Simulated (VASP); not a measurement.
All values below come from PBE GGA, VASP's PBE PAW potentials (set 64) (plane waves; VASP 6.6.1).

The input files of a VASP run:

**POSCAR**
```
TiO2
1.0
  4.4443840563   0.0000000000   0.0000000000
  0.0000000000   4.4443840563   0.0000000000
  0.0000000000   0.0000000000   2.8976872616
Ti O
2 4
Cart
  0.0000000000   0.0000000000   0.0000000000
  2.2221920281   2.2221920281   1.4488436308
  1.3417880724   1.3417880724   0.0000000000
  3.5639801006   0.8804039557   1.4488436308
  0.8804039557   3.5639801006   1.4488436308
  3.1025959839   3.1025959839   0.0000000000
```

File KPOINTS:
```
Automatic mesh
0
Gamma
5 5 8
0 0 0
```

**INCAR**
```
# general
SYSTEM   =  TiO2
PREC     =  Accurate
ENCUT    =  620
LREAL    =  .FALSE.
LASPH    =  .TRUE.

# electronic loop
EDIFF    =  1E-6
NELM     =  100
ALGO     =  Normal
LMAXMIX  =  4

# smearing
ISMEAR   =  0
SIGMA    =  0.05

# functional
GGA      =  PE

# ions
IBRION   =  2
NSW      =  40
ISIF     =  3
EDIFFG   =  -0.02
PSTRESS  =  300

# output
LWAVE    =  .FALSE.
LCHARG   =  .FALSE.
```

POTCAR, in this order: Ti_sv O (PBE.64 set). Program: vasp_std.

Output of the run:

File OUTCAR:
```
 ion  position               nearest neighbor table
   1  0.000  0.000  0.000-   3 1.90   6 1.90   5 1.91   4 1.91   4 1.91   5 1.91
   2  0.500  0.500  0.500-   4 1.90   5 1.90   3 1.91   6 1.91   3 1.91   6 1.91
   3  0.302  0.302  0.000-   1 1.90   2 1.91   2 1.91
   4  0.802  0.198  0.500-   2 1.90   1 1.91   1 1.91
   5  0.198  0.802  0.500-   2 1.90   1 1.91   1 1.91
   6  0.698  0.698  0.000-   1 1.90   2 1.91   2 1.91
  LATTYP: Found a simple tetragonal cell.
 ALAT       =     4.4443840563
 C/A-ratio  =     0.6519884926
 Subroutine PRICEL returns:
 Original cell was already a primitive cell.
 Subroutine GETGRP returns: Found 16 space group operations
The static configuration has the point symmetry D_2h.
 The point group associated with its full space group is D_4h.
The dynamic configuration has the point symmetry D_2h.
 Subroutine INISYM returns: Found 16 space group operations
 Subroutine IBZKPT returns following result:
 Found     30 irreducible k-points:

 Following reciprocal coordinates:
            Coordinates               Weight
  0.000000  0.000000  0.000000      1.000000
  0.200000  0.000000  0.000000      4.000000
  0.400000  0.000000  0.000000      4.000000
...
```

**OSZICAR**
```
       N       E                     dE             d eps       ncg     rms          rms(c)
DAV:   1     0.736802433143E+03    0.73680E+03   -0.28094E+04  1680   0.234E+03
DAV:   2     0.693766094127E+02   -0.66743E+03   -0.64547E+03  1724   0.636E+02
DAV:   3    -0.635997312825E+02   -0.13298E+03   -0.12807E+03  2688   0.233E+02
DAV:   4    -0.696617091147E+02   -0.60620E+01   -0.60546E+01  2224   0.544E+01
DAV:   5    -0.698980261934E+02   -0.23632E+00   -0.23625E+00  2440   0.932E+00    0.362E+01
DAV:   6    -0.531611143611E+02    0.16737E+02   -0.10956E+02  2024   0.108E+02    0.121E+01
DAV:   7    -0.531061597578E+02    0.54955E-01   -0.12828E+01  2156   0.296E+01    0.895E+00
DAV:   8    -0.532213629946E+02   -0.11520E+00   -0.28603E+00  2092   0.167E+01    0.359E+00
DAV:   9    -0.530961725262E+02    0.12519E+00   -0.13585E+00  2120   0.112E+01    0.121E+00
DAV:  10    -0.531001976370E+02   -0.40251E-02   -0.11414E-01  2108   0.278E+00    0.293E-01
DAV:  11    -0.530995789589E+02    0.61868E-03   -0.11165E-02  2164   0.878E-01    0.625E-02
DAV:  12    -0.530996160121E+02   -0.37053E-04   -0.58730E-04  2088   0.218E-01    0.496E-02
DAV:  13    -0.530996054841E+02    0.10528E-04   -0.88794E-05  2256   0.655E-02    0.836E-03
DAV:  14    -0.530996058600E+02   -0.37598E-06   -0.46248E-06  1748   0.193E-02
   1 F= -.42382307E+02 E0= -.42382307E+02  d E =-.423823E+02
```

### OUTCAR
```
------------------------ aborting loop because EDIFF is reached ----------------------------------------
  FORCE on cell =-STRESS in cart. coord.  units (eV):
  Direction    XX          YY          ZZ          XY          YZ          ZX
  --------------------------------------------------------------------------------------
  Total       10.6673970     10.6673970     10.7303560      0.0000000      0.0000000      0.0000000
  in kB      298.6031379    298.6031379    300.3654930      0.0000000      0.0000000      0.0000000
  external PRESSURE =      -0.8094104 kB  Pullay stress =     300.0000000 kB
  volume of cell :       57.24
      direct lattice vectors                 reciprocal lattice vectors
     4.444384056  0.000000000  0.000000000     0.225003057  0.000000000  0.000000000
     0.000000000  4.444384056  0.000000000     0.000000000  0.225003057  0.000000000
     0.000000000  0.000000000  2.897687262     0.000000000  0.000000000  0.345102804
 POSITION                                       TOTAL-FORCE (eV/Angst)
 -----------------------------------------------------------------------------------
      0.00000      0.00000      0.00000        -0.000000      0.000000      0.000000
      2.22219      2.22219      1.44884        -0.000000      0.000000      0.000000
      1.34179      1.34179      0.00000         0.010090      0.010090      0.000000
      3.56398      0.88040      1.44884         0.010090     -0.010090     -0.000000
      0.88040      3.56398      1.44884        -0.010090      0.010090      0.000000
      3.10260      3.10260      0.00000        -0.010090     -0.010090     -0.000000
 -----------------------------------------------------------------------------------
    total drift:                               -0.000000      0.000000     -0.000000
  FREE ENERGIE OF THE ION-ELECTRON SYSTEM (eV)
  ---------------------------------------------------
  free  energy   TOTEN  =       -53.0996058600 eV

  energy  without entropy=      -53.0996058600  energy(sigma->0) =      -53.09960586
  enthalpy is  TOTEN    =       -42.3823068937 eV   P V=       10.7172989663

 reached required accuracy - stopping structural energy minimisation
```
(Selected blocks of OUTCAR.)

The compound is TiO2 in the rutile structure. It was relaxed first under an external pressure of 30 GPa.
